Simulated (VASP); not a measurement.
Output of a VASP run:

### OUTCAR
```
 ion  position               nearest neighbor table
   1  0.976  0.024  0.000-   3 2.45   2 2.51   2 2.51   3 2.63   3 2.63   2 2.69
   2  0.333  0.667  0.236-   1 2.51   1 2.51   1 2.69
   3  0.667  0.333  0.764-   1 2.45   1 2.63   1 2.63
  LATTYP: Found a hexagonal cell.
 ALAT       =     3.5402146696
 C/A-ratio  =     1.8527386859
 Subroutine PRICEL returns:
 Original cell was already a primitive cell.
 Subroutine GETGRP returns: Found  2 space group operations
The static configuration has the point symmetry C_1h.
The dynamic configuration has the point symmetry C_1h.
 Subroutine INISYM returns: Found  2 space group operations
 Subroutine IBZKPT returns following result:
 Found    117 irreducible k-points:

 Following reciprocal coordinates:
            Coordinates               Weight
  0.000000  0.000000  0.000000      1.000000
  0.100000  0.000000  0.000000      4.000000
 -0.100000  0.100000  0.000000      2.000000
  0.200000  0.000000  0.000000      4.000000
 -0.200000  0.200000  0.000000      2.000000
  0.300000  0.000000  0.000000      4.000000
 -0.300000  0.300000  0.000000      2.000000
  0.400000  0.000000  0.000000      4.000000
 -0.400000  0.400000  0.000000      2.000000
  0.500000  0.000000  0.000000      2.000000
  0.500000  0.500000  0.000000      1.000000
  0.100000  0.100000  0.000000      2.000000
 -0.100000  0.200000  0.000000      4.000000
  0.200000  0.100000  0.000000      4.000000
 -0.100000  0.300000  0.000000      4.000000
 -0.300000  0.200000  0.000000      4.000000
  0.300000  0.100000  0.000000      4.000000
 -0.100000  0.400000  0.000000      4.000000
 -0.400000  0.300000  0.000000      4.000000
  0.400000  0.100000  0.000000      4.000000
 -0.100000  0.500000  0.000000      4.000000
  0.500000  0.400000  0.000000      4.000000
  0.200000  0.200000  0.000000      2.000000
 -0.200000  0.400000  0.000000      4.000000
  0.300000  0.200000  0.000000      4.000000
 -0.200000  0.500000  0.000000      4.000000
  0.500000  0.300000  0.000000      4.000000
  0.400000  0.200000  0.000000      4.000000
  0.400000  0.400000  0.000000      2.000000
  0.300000  0.300000  0.000000      2.000000
 -0.300000 -0.400000  0.000000      4.000000
  0.000000  0.000000  0.250000      2.000000
  0.100000  0.000000  0.250000      4.000000
  0.000000  0.100000  0.250000      4.000000
 -0.100000  0.100000  0.250000      2.000000
  0.100000 -0.100000  0.250000      2.000000
  0.200000  0.000000  0.250000      4.000000
  0.000000  0.200000  0.250000      4.000000
 -0.200000  0.200000  0.250000      2.000000
  0.200000 -0.200000  0.250000      2.000000
   k-points           NKPTS =    117   k-points in BZ     NKDIM =    117   number of bands    NBANDS=     16
   number of dos      NEDOS =    301   number of ions     NIONS =      3
   total plane-waves  NPLWV =  37632
   dimension x,y,z NGX =    28 NGY =   28 NGZ =   48
   dimension x,y,z NGXF=    56 NGYF=   56 NGZF=   96
   ions per type =               1   2
   PREC   = accura    normal or accurate (medium, high low for compatibility)
   ISTART =      0    job   : 0-new  1-cont  2-samecut
   ICHARG =      2    charge: 1-file 2-atom 10-const
   ISPIN  =      1    spin polarized calculation?
   LNONCOLLINEAR =      F non collinear calculations
   LSORBIT =      F    spin-orbit coupling
   INIWAV =      1    electr: 0-lowe 1-rand  2-diag
   ENCUT  =  480.0 eV  35.28 Ry    5.94 a.u.   6.32  6.32 11.72*2*pi/ulx,y,z
   NELM   =    100;   NELMIN=  2; NELMDL= -5     # of ELM steps
   EDIFF  = 0.1E-06   stopping-criterion for ELM
   LREAL  =      F    real-space projection
   NLSPLINE    = F    spline interpolate recip. space projectors
   LMAXMIX     =    4 max onsite mixed and CHGCAR
   VOSKOWN=      0    Vosko Wilk Nusair interpolation
   EDIFFG = 0.1E-05   stopping-criterion for IOM
   NSW    =      0    number of steps for IOM
...
```

File OSZICAR:
```
       N       E                     dE             d eps       ncg     rms          rms(c)
DAV:   1     0.190574360152E+03    0.19057E+03   -0.10706E+04  3744   0.139E+03
DAV:   2    -0.224315476073E+00   -0.19080E+03   -0.18886E+03  4096   0.360E+02
DAV:   3    -0.207573958572E+02   -0.20533E+02   -0.20076E+02  6440   0.103E+02
DAV:   4    -0.212649019623E+02   -0.50751E+00   -0.50734E+00  4464   0.170E+01
DAV:   5    -0.212890302140E+02   -0.24128E-01   -0.24126E-01  6128   0.300E+00    0.125E+01
DAV:   6    -0.198558724577E+02    0.14332E+01   -0.47476E+01  5224   0.491E+01    0.119E+01
DAV:   7    -0.185236493415E+02    0.13322E+01   -0.32673E+01  5312   0.365E+01    0.502E+00
DAV:   8    -0.182249799709E+02    0.29867E+00   -0.44535E+00  4656   0.156E+01    0.209E+00
DAV:   9    -0.181789073647E+02    0.46073E-01   -0.36003E-01  4640   0.461E+00    0.605E-01
DAV:  10    -0.181789472167E+02   -0.39852E-04   -0.38640E-02  5160   0.147E+00    0.207E-01
DAV:  11    -0.181795469362E+02   -0.59972E-03   -0.16052E-02  5096   0.840E-01    0.192E-01
DAV:  12    -0.181788945278E+02    0.65241E-03   -0.37706E-03  5072   0.413E-01    0.381E-02
DAV:  13    -0.181789015687E+02   -0.70409E-05   -0.82940E-05  4144   0.654E-02    0.212E-02
DAV:  14    -0.181788976965E+02    0.38722E-05   -0.78580E-05  5728   0.520E-02    0.550E-03
DAV:  15    -0.181788989777E+02   -0.12812E-05   -0.34574E-06  3952   0.165E-02    0.228E-03
DAV:  16    -0.181788991255E+02   -0.14779E-06   -0.10146E-07  3568   0.286E-03    0.170E-03
DAV:  17    -0.181788991556E+02   -0.30117E-07   -0.17847E-07  2904   0.291E-03
   1 F= -.18178899E+02 E0= -.18178955E+02  d E =0.167115E-03
```

### OUTCAR
```
------------------------ aborting loop because EDIFF is reached ----------------------------------------
  FORCE on cell =-STRESS in cart. coord.  units (eV):
  Direction    XX          YY          ZZ          XY          YZ          ZX
  --------------------------------------------------------------------------------------
  Total        0.3304556      0.3318663      0.3570397      0.0000000     -0.1880317      0.0000000
  in kB        7.4368697      7.4686165      8.0351403      0.0000000     -4.2316345      0.0000000
  external PRESSURE =       7.6468755 kB  Pullay stress =       0.0000000 kB
  volume of cell :       71.19
      direct lattice vectors                 reciprocal lattice vectors
     1.770107304 -3.065915856  0.000000000     0.282468751 -0.163083406  0.000000000
     1.770107304  3.065915856  0.000000000     0.282468751  0.163083406  0.000000000
     0.000000000  0.000000000  6.559092675     0.000000000  0.000000000  0.152460111
 POSITION                                       TOTAL-FORCE (eV/Angst)
 -----------------------------------------------------------------------------------
      1.77011     -2.91592      0.00000         0.000000     -0.318617      0.040997
      1.77011      1.02197      1.54922         0.000000      0.101283      0.071104
      1.77011     -1.02197      5.00987         0.000000      0.217334     -0.112101
 -----------------------------------------------------------------------------------
    total drift:                               -0.000000      0.000180     -0.000037
  FREE ENERGIE OF THE ION-ELECTRON SYSTEM (eV)
  ---------------------------------------------------
  free  energy   TOTEN  =       -18.1788991556 eV

  energy  without entropy=      -18.1790662707  energy(sigma->0) =      -18.17895486
```
(Selected blocks of OUTCAR.)

POSCAR:
```
TiSe2
1
    1.7701073043    -3.0659158563     0.0000000000
    1.7701073043     3.0659158563     0.0000000000
   -0.0000000000     0.0000000000     6.5590926746
Ti Se
1 2
Direct
 -0.0244625109   0.0244625109   0.0000000000
  0.3333330000   0.6666670000   0.2361945478
  0.6666670000   0.3333330000   0.7638054522
```

**Question.** Reconstruct the remaining input files.

**Answer.** One answer among several that fit: the input of the run itself, PBE GGA, plane waves, VASP's PBE PAW potentials (set 64).

INCAR:
```
ISIF = 2   # forces and stress, cell fixed
LMAXMIX = 4   # l cut-off of mixed one-centre charges
ENCUT = 480   # plane-wave cut-off (eV)
SYSTEM = TiSe2
LASPH = .TRUE.   # aspherical one-centre terms
LREAL = .FALSE.   # projection in real space or not
LCHARG = .FALSE.
LWAVE = .FALSE.
ALGO = Normal   # blocked Davidson
EDIFF = 1E-7   # SCF stop (eV)
PREC = Accurate
GGA = PE   # PBE
ISMEAR = 1
NELM = 100   # most electronic steps
SIGMA = 0.1   # width (eV)
```

KPOINTS:
```
Automatic
0
Gamma
 10 10 4
0 0 0
```

POTCAR, in this order: Ti_sv Se (PBE.64 set). Program: vasp_std.

Without a dispersion term in the relaxation, distances and binding between the weakly bound layers, chains or molecules are unreliable, and so is what depends on them.

The compound is TiSe2 in the 1T layered structure. This cell was strained or had an atom moved on purpose.
